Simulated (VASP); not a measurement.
Method: optB88-vdW, VASP's PBE PAW potentials (set 64) (plane waves; VASP).

A VASP calculation is set up with these files.

File KPOINTS:
```
Automatic mesh
0
Gamma
12 12 7
0 0 0
```

File POSCAR:
```
Tm
1
    1.7821953696    -3.0868529997     0.0000000000
    1.7821953696     3.0868529997     0.0000000000
    0.0000000000     0.0000000000     5.4947813348
Tm
2
Direct
  0.3333330000   0.6666670000   0.2500000000
  0.6666670000   0.3333330000   0.7500000000
```

### INCAR
```
SYSTEM = Tm
PREC = Accurate; ENCUT = 520; LREAL = .FALSE.
LASPH = .TRUE.
EDIFF = 1E-7; NELM = 100; ALGO = Normal
LMAXMIX = 6
ISMEAR = 1; SIGMA = 0.1
GGA = BO; LUSE_VDW = .TRUE.; AGGAC = 0.0
PARAM1 = 0.1833333333; PARAM2 = 0.22
IBRION = 2; NSW = 30; ISIF = 4
EDIFFG = -0.01
LWAVE = .FALSE.; LCHARG = .FALSE.
```

POTCAR, in this order: Tm_3 (PBE.64 set). Program: vasp_std.

Output of the run:

File OSZICAR:
```
       N       E                     dE             d eps       ncg     rms          rms(c)
DAV:   1     0.693408595530E+02    0.69341E+02   -0.84298E+03  2000   0.130E+03
DAV:   2     0.111868106238E+01   -0.68222E+02   -0.67260E+02  2017   0.390E+02
DAV:   3    -0.341008247519E+01   -0.45288E+01   -0.41903E+01  3253   0.620E+01
DAV:   4    -0.354661375409E+01   -0.13653E+00   -0.13481E+00  3178   0.857E+00
DAV:   5    -0.354810874745E+01   -0.14950E-02   -0.14942E-02  2830   0.828E-01    0.233E+01
DAV:   6    -0.356765246232E+01   -0.19544E-01   -0.25065E-02  3198   0.179E+00    0.139E+01
DAV:   7    -0.358876036855E+01   -0.21108E-01   -0.52091E-02  3061   0.257E+00    0.350E-01
DAV:   8    -0.358918621259E+01   -0.42584E-03   -0.31472E-03  2603   0.487E-01    0.923E-02
DAV:   9    -0.358929879169E+01   -0.11258E-03   -0.23232E-04  2440   0.146E-01    0.277E-02
DAV:  10    -0.358931425793E+01   -0.15466E-04   -0.49952E-05  2827   0.630E-02    0.402E-02
DAV:  11    -0.358931510751E+01   -0.84958E-06   -0.55451E-06  2516   0.210E-02    0.169E-03
DAV:  12    -0.358931546101E+01   -0.35350E-06   -0.49779E-07  2733   0.611E-03    0.131E-03
DAV:  13    -0.358931546122E+01   -0.21078E-09   -0.12847E-08  1483   0.104E-03
   1 F= -.35893155E+01 E0= -.35883916E+01  d E =-.358932E+01
       N       E                     dE             d eps       ncg     rms          rms(c)
DAV:   1    -0.359011870282E+01   -0.80324E-03   -0.25167E-02  2111   0.125E+00    0.121E-01
DAV:   2    -0.358977682517E+01    0.34188E-03   -0.91060E-04  2991   0.400E-01    0.704E-02
DAV:   3    -0.358958726512E+01    0.18956E-03   -0.20195E-04  3021   0.136E-01    0.361E-02
DAV:   4    -0.358958863507E+01   -0.13700E-05   -0.31643E-05  2843   0.453E-02    0.151E-02
DAV:   5    -0.358958842720E+01    0.20787E-06   -0.12629E-06  3074   0.119E-02    0.943E-04
DAV:   6    -0.358958840276E+01    0.24435E-07   -0.12401E-07  1434   0.313E-03
   2 F= -.35895884E+01 E0= -.35887130E+01  d E =-.272942E-03
       N       E                     dE             d eps       ncg     rms          rms(c)
DAV:   1    -0.358991941290E+01   -0.33099E-03   -0.12769E-02  2086   0.893E-01    0.861E-02
DAV:   2    -0.358974562290E+01    0.17379E-03   -0.46410E-04  2959   0.285E-01    0.503E-02
DAV:   3    -0.358964882002E+01    0.96803E-04   -0.10347E-04  3036   0.972E-02    0.257E-02
DAV:   4    -0.358964961004E+01   -0.79003E-06   -0.16182E-05  2801   0.324E-02    0.108E-02
DAV:   5    -0.358964949772E+01    0.11232E-06   -0.62921E-07  2737   0.849E-03    0.676E-04
DAV:   6    -0.358964948251E+01    0.15210E-07   -0.80407E-08  1270   0.271E-03
   3 F= -.35896495E+01 E0= -.35888151E+01  d E =-.334021E-03
```

File OUTCAR:
```
------------------------ aborting loop because EDIFF is reached ----------------------------------------
  FORCE on cell =-STRESS in cart. coord.  units (eV):
  Direction    XX          YY          ZZ          XY          YZ          ZX
  --------------------------------------------------------------------------------------
  Total       -0.4310262     -0.4310262     -0.4283461      0.0000000      0.0000000      0.0000000
  in kB      -11.4225378    -11.4225383    -11.3515130      0.0000000      0.0000000      0.0000000
  external PRESSURE =     -11.3988631 kB  Pullay stress =       0.0000000 kB
  volume of cell :       60.46
      direct lattice vectors                 reciprocal lattice vectors
     1.778420033 -3.080313922  0.000000000     0.281148430 -0.162321118 -0.000000000
     1.778420033  3.080313922 -0.000000000     0.281148430  0.162321118  0.000000000
     0.000000000 -0.000000000  5.518135404     0.000000000  0.000000000  0.181220635
 POSITION                                       TOTAL-FORCE (eV/Angst)
 -----------------------------------------------------------------------------------
      1.77842      1.02677      1.37953         0.000000     -0.000000      0.000000
      1.77842     -1.02677      4.13860        -0.000000      0.000000      0.000000
 -----------------------------------------------------------------------------------
    total drift:                               -0.000001      0.000071     -0.000012
  FREE ENERGIE OF THE ION-ELECTRON SYSTEM (eV)
  ---------------------------------------------------
  free  energy   TOTEN  =        -3.5896494825 eV

  energy  without entropy=       -3.5871464715  energy(sigma->0) =       -3.58881515

 reached required accuracy - stopping structural energy minimisation
```
(Selected blocks of OUTCAR.)

CONTCAR:
```
Tm
   1.00000000000000
     1.7784200330452935   -3.0803139220381257    0.0000000000000000
     1.7784200330452935    3.0803139220381257   -0.0000000000000000
     0.0000000000000000   -0.0000000000000000    5.5181354040005104
  Tm
     2
Direct
     0.3333330000000032    0.6666669999999968    0.2500000000000000
     0.6666669999999968    0.3333330000000032    0.7500000000000000
```

### OUTCAR
```
 val. band max:        2.7957051416   @ k =   0.2500   0.2500   0.2857

 cond. band min:       2.8026965513   @ k =   0.3333  -0.0000   0.4286


 Fermi energy:         2.7991112331

 k-point     1 :       0.0000    0.0000    0.0000
  band No.  band energies     occupation
      1     -22.9406      2.00000
      2     -22.4730      2.00000
      3     -22.4730      2.00000
      4     -22.3766      2.00000
      5     -22.3766      2.00000
      6     -22.3286      2.00000
      7      -2.8520      2.00000
      8       0.5062      2.00000
      9       3.8508     -0.00000
     10       4.7505     -0.00000
     11       4.7505     -0.00000
     12       5.2291      0.00000
     13       5.4803      0.00000

 k-point     2 :       0.0833    0.0000    0.0000
  band No.  band energies     occupation
      1     -22.9283      2.00000
      2     -22.4968      2.00000
      3     -22.4814      2.00000
      4     -22.4020      2.00000
      5     -22.3796      2.00000
      6     -22.3349      2.00000
      7      -2.6876      2.00000
      8       0.6688      2.00000
      9       3.6829     -0.00000
     10       4.3584     -0.00000
     11       4.9054      0.00000
     12       5.2729      0.00000
     13       5.5197      0.00000

 k-point     3 :       0.1667    0.0000    0.0000
  band No.  band energies     occupation
      1     -22.8930      2.00000
      2     -22.5621      2.00000
      3     -22.5037      2.00000
      4     -22.4699      2.00000
      5     -22.3884      2.00000
      6     -22.3536      2.00000
      7      -2.2142      2.00000
      8       1.1099      2.00000
      9       3.2622     -0.00000
     10       3.7386     -0.00000
     11       4.8195      0.00000
     12       5.3027      0.00000
     13       5.3641      0.00000

 k-point     4 :       0.2500    0.0000    0.0000
  band No.  band energies     occupation
      1     -22.8396      2.00000
      2     -22.6518      2.00000
      3     -22.5590      2.00000
...
```

The 4f electrons are frozen in the core of the lanthanide potential, so 4f levels and their magnetism are missing. The run gives a metal: the "val. band max" and "cond. band min" lines are only the mesh levels nearest the Fermi energy, not the edges of a gap.

The crystal is elemental Tm in the hcp structure. This cell is one point of a volume scan, at 1.03 of the reference volume. Symmetry was kept, so distortions that lower it aren't found.
